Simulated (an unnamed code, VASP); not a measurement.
# Cross-check of GaCuSbI between VASP and the unnamed code, part 2 of 2

Aim: how closely do two programs agree when they are given the same cell, functional and k mesh? The cell is generated by rule, not measured, and may not be a known phase. The cell is taken from a series of runs on this material, whose earlier steps may have relaxed, scaled, displaced or heated it; both programs get it as it stands.

VASP 6.6.1 and the unnamed code.

So far: The starting structure; the unnamed code: relaxation of cell and atoms, PBEsol.

### 3. VASP: relaxation of cell and atoms, PBEsol

Level of this step: PBEsol; plane waves and PAW (Cu, Ga_d, I, Sb); invented cell (VASP).

The same cell, functional, mesh and smearing now go to VASP, with its own data sets.

Lines of VASP's logs that name or quote its potential files are left out.

The input, INCAR:

```
SYSTEM = GaCuSbI
PREC = Accurate
ENCUT = 600
EDIFF = 1E-07
NELM = 120
ISMEAR = 1
SIGMA = 0.2
LREAL = .FALSE.
ALGO = Normal
GGA = PS
NBANDS = 44
LASPH = .TRUE.
LORBIT = 11
LWAVE = .FALSE.
LCHARG = .FALSE.
ISIF = 3
IBRION = 2
NSW = 80
EDIFFG = -0.005
GGA_COMPAT = .FALSE.
NELMIN = 4
KPAR = 2
```

The input, POSCAR:

```
GaCuSbI
1.0
    3.0432290000      3.0432290000      0.0000000000
   -3.0772560000      3.0772560000      0.0000000000
    0.0000000000      0.0000000000     12.0690530000
Cu Ga I Sb
2 2 2 2
Direct
    0.0000000000      0.0000000000      0.4903978796
    0.5000000000      0.5000000000      0.7358632032
    0.0000000000      0.0000000000      0.0094661942
    0.5000000000      0.5000000000      0.2635365012
    0.5000000000      0.0000000000      0.6233974613
    0.0000000000      0.5000000000      0.8593438110
    0.5000000000      0.0000000000      0.1316204345
    0.0000000000      0.5000000000      0.3863746393
```

The input, KPOINTS:

```
Automatic mesh
0
Gamma
8 8 4
0 0 0
```

PAW data sets: Cu, Ga_d, I and Sb (PBE family, release 64).

Command:

```console
$ mpirun -np 2 vasp_std
```

Numbers of over 12 decimals in the logs are rounded to 6 here.

The program printed:

```text
[banner, memory and clock lines left out]
running    2 mpi-ranks, on    1 nodes
 distrk:  each k-point on    1 cores,    2 groups
 distr:  one band on    1 cores,    1 groups

 POSCAR found type information on POSCAR CuGaI Sb
 POSCAR found :  4 types and       8 ions
|                                                                             |
|               ----> ADVICE to this user running VASP <----                  |
|                                                                             |
|     You enforced a specific xc type in the INCAR file but a different       |
|     [... a line on the potential file left out ...]
|     I HOPE YOU KNOW WHAT YOU ARE DOING!                                     |
|                                                                             |

 LDA part: xc-table for (Slater+PW92), standard interpolation
 POSCAR, INCAR and KPOINTS ok, starting setup
 FFT: planning ... GRIDC
 FFT: planning ... GRID_SOFT
 FFT: planning ... GRID
 WAVECAR not read
 entering main loop
       N       E                     dE             d eps       ncg     rms          rms(c)
DAV:   1     0.673573490790E+03    0.67357E+03   -0.32447E+04  6676   0.213E+03
DAV:   2     0.835155763780E+02   -0.59006E+03   -0.57496E+03  6784   0.541E+02
DAV:   3    -0.215653847792E+02   -0.10508E+03   -0.10176E+03  8076   0.204E+02
DAV:   4    -0.295124916102E+02   -0.79471E+01   -0.78368E+01  9260   0.520E+01
DAV:   5    -0.297862999263E+02   -0.27381E+00   -0.27311E+00 10048   0.103E+01    0.126E+01
DAV:   6    -0.297003746811E+02    0.85925E-01   -0.40408E+01  9208   0.904E+01    0.948E+00
DAV:   7    -0.277822837473E+02    0.19181E+01   -0.94404E+00  8592   0.654E+01    0.527E+00
DAV:   8    -0.279708028165E+02   -0.18852E+00   -0.31502E+00  9640   0.205E+01    0.360E+00
DAV:   9    -0.278813610181E+02    0.89442E-01   -0.70311E-01  9684   0.175E+01    0.150E+00
DAV:  10    -0.278822279061E+02   -0.86689E-03   -0.14294E-01  8896   0.949E+00    0.878E-01
DAV:  11    -0.278842097926E+02   -0.19819E-02   -0.57067E-02  8504   0.546E+00    0.468E-01
DAV:  12    -0.278809843781E+02    0.32254E-02   -0.12743E-02  8812   0.216E+00    0.176E-01
DAV:  13    -0.278808223895E+02    0.16199E-03   -0.36150E-03 10392   0.748E-01    0.647E-02
DAV:  14    -0.278808636316E+02   -0.41242E-04   -0.30311E-04  9708   0.149E-01    0.327E-02
DAV:  15    -0.278808758200E+02   -0.12188E-04   -0.55083E-05  8956   0.131E-01    0.143E-02
DAV:  16    -0.278808772104E+02   -0.13904E-05   -0.88437E-06  9180   0.470E-02    0.711E-03
DAV:  17    -0.278808775121E+02   -0.30172E-06   -0.16691E-06  8072   0.121E-02    0.689E-03
DAV:  18    -0.278808777454E+02   -0.23337E-06   -0.67198E-07  8764   0.113E-02    0.384E-03
DAV:  19    -0.278808778210E+02   -0.75577E-07   -0.23198E-07  5824   0.884E-03
   1 F= -.27880878E+02 E0= -.27882855E+02  d E =-.278809E+02
[... from here on, the cycles between the ionic steps are left out ...]
   2 F= -.27881108E+02 E0= -.27883132E+02  d E =-.230144E-03
   3 F= -.27881109E+02 E0= -.27883129E+02  d E =-.231288E-03
   4 F= -.27881109E+02 E0= -.27883131E+02  d E =-.231187E-03
   5 F= -.27881159E+02 E0= -.27883169E+02  d E =-.498908E-04
   6 F= -.27881212E+02 E0= -.27883200E+02  d E =-.102976E-03
   7 F= -.27881213E+02 E0= -.27883137E+02  d E =-.103925E-03
   8 F= -.27881230E+02 E0= -.27883188E+02  d E =-.121294E-03
   9 F= -.27881261E+02 E0= -.27883195E+02  d E =-.308107E-04
  10 F= -.27881265E+02 E0= -.27883191E+02  d E =-.342181E-04
  11 F= -.27881264E+02 E0= -.27883170E+02  d E =0.722226E-06
 trial-energy change:    0.000001  1 .order   -0.000001   -0.000032    0.000031
 step:   0.8332(harm=  0.8866)  dis= 0.00047  next Energy=   -27.881272 (dE=-0.751E-05)
 bond charge predicted
       N       E                     dE             d eps       ncg     rms          rms(c)
DAV:   1    -0.278814021454E+02   -0.13835E-03   -0.44650E-03  9824   0.750E-01    0.886E-02
DAV:   2    -0.278813300679E+02    0.72078E-04   -0.14140E-03  7936   0.741E-01    0.447E-02
DAV:   3    -0.278812795715E+02    0.50496E-04   -0.39508E-04  8448   0.415E-01    0.210E-02
DAV:   4    -0.278812731090E+02    0.64625E-05   -0.42123E-05  9912   0.121E-01    0.114E-02
DAV:   5    -0.278812710623E+02    0.20467E-05   -0.79895E-06  9624   0.735E-02    0.600E-03
DAV:   6    -0.278812706507E+02    0.41168E-06   -0.18132E-06  7796   0.214E-02    0.316E-03
DAV:   7    -0.278812705368E+02    0.11391E-06   -0.57157E-07  7052   0.117E-02    0.111E-03
DAV:   8    -0.278812705237E+02    0.13049E-07   -0.15761E-07  4544   0.103E-02
  12 F= -.27881271E+02 E0= -.27883187E+02  d E =-.600311E-05
 curvature:  -0.75 expect dE=-0.404E-05 dE for cont linesearch -0.120E-07
 trial: gam= 0.36382 g(F)=  0.307E-05 g(S)=  0.233E-05 ort =-0.708E-06 (trialstep = 0.156E+01)
 search vector abs. value=  0.900E-05
 reached required accuracy - stopping structural energy minimisation
```

OUTCAR, selected parts (step 3):

```text
ion  position               nearest neighbor table
   1  0.000  0.000  0.490-   8 2.51   8 2.51   5 2.68   5 2.68
   2  0.500  0.500  0.736-   5 2.56   5 2.56   6 2.62   6 2.62
   3  0.000  0.000  0.009-   7 2.61   7 2.61   6 2.83   6 2.83
   4  0.500  0.500  0.264-   8 2.61   8 2.61   7 2.70   7 2.70
   5  0.500  0.000  0.623-   2 2.56   2 2.56   1 2.68   1 2.68
   6  0.000  0.500  0.859-   2 2.62   2 2.62   3 2.83   3 2.83
   7  0.500  0.000  0.132-   3 2.61   3 2.61   4 2.70   4 2.70
   8  0.000  0.500  0.386-   1 2.51   1 2.51   4 2.61   4 2.61

  LATTYP: Found a simple orthorhombic cell.
 ALAT       =     4.3037757252
 B/A-ratio  =     1.0111812157
 C/A-ratio  =     2.8042941293

 Subroutine GETGRP returns: Found  4 space group operations
 (whereof  4 operations were pure point group operations)

The static configuration has the point symmetry C_2v.

 Found     75 irreducible k-points:

   k-points           NKPTS =     75   k-points in BZ     NKDIM =     75   number of bands    NBANDS=     44

   dimension x,y,z NGX =    36 NGY =   36 NGZ =   96
   dimension x,y,z NGXF=    72 NGYF=   72 NGZF=  192

   ENCUT  =  600.0 eV  44.10 Ry    6.64 a.u.   8.60  8.69 24.10*2*pi/ulx,y,z

   NELECT =      72.0000    total number of electrons

 k-points in reciprocal lattice and weights: Automatic mesh
   0.00000000  0.00000000  0.00000000       0.004
   0.12500000  0.00000000  0.00000000       0.008
   0.25000000  0.00000000  0.00000000       0.008
   0.37500000  0.00000000  0.00000000       0.008
   0.50000000  0.00000000  0.00000000       0.004
   0.00000000  0.12500000  0.00000000       0.008
   0.12500000  0.12500000  0.00000000       0.016
   0.25000000  0.12500000  0.00000000       0.016
   0.37500000  0.12500000  0.00000000       0.016
[...]
0.37500000  0.50000000  0.50000000       0.008
   0.50000000  0.50000000  0.50000000       0.004

 average (electrostatic) potential at core
       1 -65.6476       2 -66.1379       3 -66.1397       4 -65.3378       5 -92.1265
       6 -92.8011       7 -87.7169       8 -86.9138

 E-fermi :   5.0693

 k-point     1 :       0.0000    0.0000    0.0000
  band No.  band energies     occupation
    ...
     32       3.1771      2.00000
     33       3.2325      2.00000
     34       4.1406      2.00000
     35       4.4648      2.00016
     36       4.8546      2.06233
     37       5.2849     -0.06287
     38       5.6566     -0.00027
     39       5.9517     -0.00000
     40       6.7871     -0.00000
     41       6.9288     -0.00000
    ...

 k-point     2 :       0.1250    0.0000    0.0000
  band No.  band energies     occupation
    ...
     31       3.0898      2.00000
     32       3.1760      2.00000
     33       3.2088      2.00000
     34       3.5200      2.00000
     35       4.3429      2.00000
     36       5.1645      0.28717
     37       5.2959     -0.06799
     38       6.0586     -0.00000
     39       6.5573     -0.00000
     40       7.0251     -0.00000
    ...

 k-point     3 :       0.2500    0.0000    0.0000
  band No.  band energies     occupation
    ...
     32       3.2467      2.00000
     33       3.2699      2.00000
     34       3.2836      2.00000
     35       4.1092      2.00000
     36       5.0443      1.20989
     37       5.3151     -0.07091
     38       6.2792     -0.00000
     39       6.8747     -0.00000
     40       7.3045     -0.00000
     41       7.6607     -0.00000
    ...

  Total        0.0121647      0.0121647      0.0072535      0.0043401      0.0000000      0.0000000
  in kB        0.0860824      0.0860824      0.0513289      0.0307124      0.0000000      0.0000000
  external PRESSURE =       0.0744979 kB  Pullay stress =       0.0000000 kB

  energy-cutoff  :      600.00
  volume of cell :      226.41
      direct lattice vectors                 reciprocal lattice vectors
     3.044457614  3.044457614  0.000000000     0.164232866  0.164232866  0.000000000
    -3.083125949  3.083125949  0.000000000    -0.162173070  0.162173070  0.000000000
     0.000000000  0.000000000 12.060503579     0.000000000  0.000000000  0.082915277

 POSITION                                       TOTAL-FORCE (eV/Angst)
 -----------------------------------------------------------------------------------
      0.00000      0.00000      5.91349        -0.000000     -0.000000     -0.001942
     -0.01933      3.06379      8.87498         0.000000      0.000000      0.004688
      0.00000      0.00000      0.10894         0.000000      0.000000     -0.002251
     -0.01933      3.06379      3.17536         0.000000      0.000000     -0.001377
      1.52223      1.52223      7.52261         0.000000      0.000000      0.003203
     -1.54156      1.54156     10.37166         0.000000      0.000000     -0.002379
      1.52223      1.52223      1.58455         0.000000      0.000000      0.002771
     -1.54156      1.54156      4.66018         0.000000      0.000000     -0.002713
 -----------------------------------------------------------------------------------
    total drift:                               -0.000000      0.000000      0.000029

  FREE ENERGIE OF THE ION-ELECTRON SYSTEM (eV)
  ---------------------------------------------------
  free  energy   TOTEN  =       -27.8812705237 eV

  energy  without entropy=      -27.8870202654  energy(sigma->0) =      -27.88318710

 reached required accuracy - stopping structural energy minimisation

 total charge
# of ion       s       p       d       tot
------------------------------------------
    1        0.418   0.297   9.246   9.961
    2        0.351   0.284   9.311   9.946
    3        0.997   0.620   9.961  11.579
    4        0.935   0.735   9.962  11.632
    5        1.497   2.735   0.056   4.288
    6        1.516   2.713   0.048   4.278
    7        1.150   1.310   0.028   2.488
    8        1.135   1.318   0.035   2.489
--------------------------------------------------
tot          8.001  10.012  38.647  56.661

[... 3 further parts left out ...]
```

CONTCAR:

```
GaCuSbI
   1.00000000000000
     3.0444576140918342    3.0444576140918342    0.0000000000000000
    -3.0831259492436573    3.0831259492436573    0.0000000000000000
     0.0000000000000000    0.0000000000000000   12.0605035789324209
  Cu              Ga              I               Sb
     2     2     2     2
Direct
     0.0000000000000000    0.0000000000000000    0.4903187595784407
     0.5000000000000000    0.5000000000000000    0.7358711307964041
     0.0000000000000000    0.0000000000000000    0.0090327482854511
     0.5000000000000000    0.5000000000000000    0.2632856892260166
     0.5000000000000000    0.0000000000000000    0.6237394498546514
     0.0000000000000000    0.5000000000000000    0.8599688556894883
     0.5000000000000000    0.0000000000000000    0.1313835560580563
     0.0000000000000000    0.5000000000000000    0.3863999348115004
```

The run keeps the 4 symmetry operations of its start, so it cannot find a distortion of lower symmetry.

### 4. Comparison

Known differences besides the potentials themselves: the data sets hold 128 valence electrons in the unnamed code (on its default PAW (the set named soft_2) files) and 72 in VASP; the cutoff is 420 eV in the unnamed code and 600 eV in VASP; the unnamed code makes its cores anew for this functional, VASP keeps those of its PBE data sets; the unnamed code adds a Pulay correction to the stress that steers its cell, VASP none. Total energies have different zeros and are not compared.

The two programs side by side:

```csv
quantity,unnamed code,VASP,difference
volume (Å³),225.96,226.41,-0.20 %
"edge a after relaxation, in the typed setting (Å)",4.303,4.306,-0.06 %
"edge b after relaxation, in the typed setting (Å)",4.357,4.360,-0.07 %
"edge c after relaxation, in the typed setting (Å)",12.052,12.060,-0.07 %
```

### 5. Summary of results

| Quantity | Value |
| --- | --- |
| difference in volume (relaxation of cell and atoms, PBEsol) | -0.20 % |

In words: The difference in volume is -0.20 % (relaxation of cell and atoms, PBEsol), within the 1.2 % picked in this series as the mark of a large difference, as far as the stopping tolerances let one tell. The data sets hold unlike numbers of valence electrons (128 in the unnamed code and 72 in VASP), so part of the differences may come from the potentials. Such differences can come from data sets, numerical settings and the points named under the comparisons, not from the functional's error against experiment.

[Lines on the potential files, build, host, timing and source positions are cut from VASP's logs without a mark.]

[Logs are printed without paths, hosts, clocks, repeated set-up lines and the standing remarks that a program may print on its own settings, such as how far it seeks lower states.]

[Hosts, paths, dates, database ids (printed as entryN), source tags and the programs' standing remarks are cut or masked in the printed files.]

[VASP runs that did not converge can be left out without a line of their own.]
